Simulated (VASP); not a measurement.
Given:

```xyz
4
Lattice="3.2390 0.0000 0.0000 0.0000 3.2390 0.0000 0.0000 0.0000 3.2390" Properties=species:S:1:pos:R:3 pbc="T T T"
Be     0.0205     1.6179     1.6175
Be     1.5949     0.0213     1.6294
Be     1.6046     1.6219    -0.0210
Fe     0.0190    -0.0221     0.0131
```

Method: PBEsol GGA, VASP's PBE PAW potentials (set 64) (plane waves; VASP 6.6.1). Settings: 300 eV cut-off, 6×6×6 Γ-centred mesh, Gaussian smearing of 0.20 eV, potentials Be Fe.

At this cut-off the stress carries a Pulay error, which pulls relaxed volumes low. The run has a spin-polarised start.

### Question
Estimate the cell moment, energy per atom (σ→0), pressure, largest force, band gap (on the k-mesh) with the smallest direct gap where there is one.

### Answer

| Property | Value |
|---|---|
| band gap (on the k-mesh) | none (metal, semimetal or under 0.01 eV) |
| cell moment | 1.56 μB |
| energy per atom (σ→0) | -5.435 eV/atom |
| pressure | -2.52 GPa |
| largest force | 0.580 eV/Å |

### Question
Give the moment on each site (PAW-sphere projection).

### Answer

```
site  moment (μB)
----  -----------
Be1         -0.02
Be2         -0.02
Be3         -0.02
Fe4          1.58
```

Total energies compare only between runs with the same potentials, cut-off and functional.

The structure comes from a computed database's Be3Fe entry; how it stands against other phases isn't given here. The cell was not relaxed at this level, atoms are displaced from their ideal sites. The k-mesh is coarse (spacing up to 0.32 per Å, 2π included), so the numbers may not be converged in it.
